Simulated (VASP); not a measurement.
Data:

```yaml
crystal:
  lattice:
    - [1.89881, -3.28883, 0.00000]
    - [1.89881, 3.28883, 0.00000]
    - [0.00000, 0.00000, 6.22040]
  atoms:
    - { symbol: Zn, position: [0.66667, 0.33333, 0.50012] }
    - { symbol: Zn, position: [0.33333, 0.66667, 0.00012] }
    - { symbol: S, position: [0.66667, 0.33333, 0.87488] }
    - { symbol: S, position: [0.33333, 0.66667, 0.37488] }
```

The numbers are results of AM05 GGA, VASP's PBE PAW potentials (set 64) (plane waves; VASP 6.6.1), not measurements. Settings: 520 eV cut-off, 8×8×4 Γ-centred mesh, tetrahedra with Blöchl corrections, potentials Zn S.

The cores are frozen, which limits the accuracy of field gradients.

### Question
Give the principal components of the electric field gradient (V/Å²) and the asymmetry η at each nucleus.

### Answer

```csv
atom,Vxx,Vyy,Vzz,η
Zn1,-0.3,-0.3,0.6,0.02
Zn2,-0.3,-0.3,0.6,0.02
S3,-1.2,-1.2,2.3,0.00
S4,-1.2,-1.2,2.3,0.00
```

The compound is ZnS in the wurtzite structure, the high-temperature form. It was relaxed first. Each nucleus lies on a threefold axis, so η is exactly zero by symmetry; the 0.02 at Zn is numerical noise.
